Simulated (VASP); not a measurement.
Consider the following.

```
VN
1.0
    0.00000     2.06004     2.06004
    2.06004     0.00000     2.06004
    2.06004     2.06004     0.00000
V N
1 1
Direct
  0.00000   0.00000   0.00000
  0.50000   0.50000   0.50000
```

Computed with PBE GGA, VASP's PBE PAW potentials (set 64) (plane waves; VASP 6.6.1). Numerical set-up: 600 eV cut-off, 14×14×14 Γ-centred mesh, first-order Methfessel-Paxton smearing of 0.10 eV, potentials V_sv N.

Each relaxation starts from this cell; other phases were not tried.

Problem. The cell is relaxed at 1 GPa. What happens?

Solution. The volume per atom goes from 8.74 to 8.71 Å³ (-0.4 %), and the cell becomes a = b = c = 4.115 Å, α = β = γ = 90.00°, space group Fm-3m.

Problem. The cell is relaxed at 20 GPa. What happens?

Solution. The volume per atom goes from 8.74 to 8.26 Å³ (-5.5 %), and the cell becomes a = b = c = 4.043 Å, α = β = γ = 90.00°, space group Fm-3m.

Failed runs are left out, and for metals the shear rows, which the mesh's noise covers.

The compound is VN in the rock salt structure, which distorts at low temperature. The run is not spin-polarised, so no magnetic state was tried. VASP warned that the highest band is occupied, so more bands are needed.
